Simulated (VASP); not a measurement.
A convergence study with VASP on Ti (hcp): one setting is varied, all else stays as given below, so the limit is that of these other settings.

```
Ti
1.0
    1.47500    -2.55477     0.00000
    1.47500     2.55477     0.00000
    0.00000     0.00000     4.68000
Ti
2
Direct
  0.33333   0.66667   0.25000
  0.66667   0.33333   0.75000
```

Method: LDA (Ceperley-Alder, Perdew-Zunger), VASP's LDA PAW potentials (set 64) (plane waves; VASP). The tightest run used: 550 eV cut-off, 24×24×14 Γ-centred mesh, tetrahedra with Blöchl corrections, potentials Ti_sv.

```tsv
setting	E (eV/atom)	pressure (GPa)	irreducible k-points
3×3×2 mesh	-8.4917	-11.45	6
4×4×2 mesh	-8.4846	-10.03	8
5×5×3 mesh	-8.5017	-10.03	10
6×6×3 mesh	-8.4859	-9.63	14
```

### Question
These are the cheaper rows. Estimate the results at 24×24×14 mesh, and how far the last row shown lies from them.

### Answer

```json
[
 {"quantity": "E (eV/atom)", "tightest run": "-8.4988", "last row shown is off by": "0.0129"},
 {"quantity": "pressure (GPa)", "tightest run": "-9.89", "last row shown is off by": "0.25"}
]
```

The compound is Ti in the hcp structure. The cell was not relaxed at this level.
